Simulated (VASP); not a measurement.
A convergence study with VASP on MnO (space group no. 225 when undisturbed): a few settings are varied, all else stays as given below, so the limit is that of these other settings. One atom is moved off its site, so that forces are finite.

```
CELL_PARAMETERS angstrom
      4.41780     2.20890     2.20890
      2.20890     4.41780     2.20890
      2.20890     2.20890     4.41780
ATOMIC_POSITIONS crystal
  Mn 0.00327 0.00327 0.00327
  Mn 0.50000 0.50000 0.50000
  O  0.25000 0.25000 0.25000
  O  0.75000 0.75000 0.75000
```
Starting moments (μB, in the order of the record's atoms Mn Mn O O): 5.0 -5.0 0.0 0.0.

All values below come from PBE GGA + U (Dudarev), VASP's PBE PAW potentials (set 64) (plane waves up to 400 eV; VASP 6.6.1), with U = 3.90 eV on Mn d in every row. At this modest cutoff the pressure still holds Pulay stress, so the table shows its dependence on the number of bands, not its converged value.

```
setting      pressure (GPa)  irreducible k-points
-----------  --------------  --------------------
NBANDS = 19            2.88                    85
NBANDS = 20            2.86                    85
NBANDS = 21            2.89                    85
NBANDS = 22            2.87                    85
NBANDS = 23            2.86                    85
NBANDS = 25            2.84                    85
NBANDS = 29            2.86                    85
NBANDS = 35            2.86                    85
NBANDS = 51            2.87                    85
```

The pressure stays between 2.84 and 2.89 GPa and shows no steady trend with the number of bands: these small differences are numerical scatter.

VASP warned of too few bands at NBANDS = 19.

Left out are rungs that failed or repeat a setting and relaxations that didn't move; long series are thinned to 24 rows.

The structure is a typed rock-salt MnO crystal. The cell was not relaxed at this level. Its lattice is the ideal cubic one, and only the displaced Mn atom lowers the symmetry (to space group no. 160). The spin order is the one that the start imposed; others were not tried in this run.
